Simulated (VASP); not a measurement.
Calculation: PBE GGA, VASP's PBE PAW potentials (set 64) (plane waves; VASP).

VASP input:

### KPOINTS
```
Regular mesh
0
Gamma
11 11 11
0 0 0
```

INCAR:
```
SYSTEM = Al
PREC = Accurate; ENCUT = 300; LREAL = .False.
LASPH = .True.
EDIFF = 1E-6; NELM = 100; ALGO = Normal
ISMEAR = 0; SIGMA = 0.05
GGA = PE
ISIF = 2
LWAVE = .False.; LCHARG = .False.
```

### POSCAR
```
Al
1
    0.0000000000     2.0618740000     2.0618740000
    2.0618740000     0.0000000000     2.0618740000
    2.0618740000     2.0618740000     0.0000000000
Al
1
Direct
  0.0000000000   0.0000000000   0.0000000000
```

POTCAR, in this order: Al (PBE.64 set). Program: vasp_std.

The resulting files:

File OSZICAR:
```
       N       E                     dE             d eps       ncg     rms          rms(c)
DAV:   1    -0.266849171009E+01   -0.26685E+01   -0.58891E+02   660   0.184E+02
DAV:   2    -0.375317718866E+01   -0.10847E+01   -0.10358E+01   820   0.209E+01
DAV:   3    -0.375786142641E+01   -0.46842E-02   -0.46825E-02   685   0.151E+00
DAV:   4    -0.375787342513E+01   -0.11999E-04   -0.11999E-04   755   0.768E-02
DAV:   5    -0.375787346864E+01   -0.43507E-07   -0.44129E-07   735   0.360E-03    0.125E+00
DAV:   6    -0.374547483899E+01    0.12399E-01   -0.18739E-03   650   0.299E-01    0.729E-01
DAV:   7    -0.373636652645E+01    0.91083E-02   -0.56539E-03   690   0.485E-01    0.147E-01
DAV:   8    -0.373636154197E+01    0.49845E-05   -0.27790E-05   675   0.547E-02    0.777E-03
DAV:   9    -0.373635983204E+01    0.17099E-05   -0.12306E-06   650   0.710E-03    0.102E-03
DAV:  10    -0.373635939648E+01    0.43556E-06   -0.71442E-09   325   0.800E-04
   1 F= -.37363594E+01 E0= -.37356093E+01  d E =-.150011E-02
```

**OUTCAR**
```
------------------------ aborting loop because EDIFF is reached ----------------------------------------
  FORCE on cell =-STRESS in cart. coord.  units (eV):
  Direction    XX          YY          ZZ          XY          YZ          ZX
  --------------------------------------------------------------------------------------
  Total       -0.4617373     -0.4617373     -0.4617373     -0.0000000     -0.0000000     -0.0000000
  in kB      -42.1977365    -42.1977365    -42.1977365     -0.0000000     -0.0000000     -0.0000000
  external PRESSURE =     -42.1977365 kB  Pullay stress =       0.0000000 kB
  volume of cell :       17.53
      direct lattice vectors                 reciprocal lattice vectors
     0.000000000  2.061874000  2.061874000    -0.242497844  0.242497844  0.242497844
     2.061874000  0.000000000  2.061874000     0.242497844 -0.242497844  0.242497844
     2.061874000  2.061874000  0.000000000     0.242497844  0.242497844 -0.242497844
 POSITION                                       TOTAL-FORCE (eV/Angst)
 -----------------------------------------------------------------------------------
      0.00000      0.00000      0.00000        -0.000000      0.000000     -0.000000
 -----------------------------------------------------------------------------------
    total drift:                                0.000000     -0.000000     -0.000000
  FREE ENERGIE OF THE ION-ELECTRON SYSTEM (eV)
  ---------------------------------------------------
  free  energy   TOTEN  =        -3.7363593965 eV

  energy  without entropy=       -3.7348592869  energy(sigma->0) =       -3.73560934
```
(Selected blocks of OUTCAR.)

The structure is fcc Al from a computed database, with the cell deliberately stretched evenly beyond its equilibrium size and held fixed; hence the negative pressure.
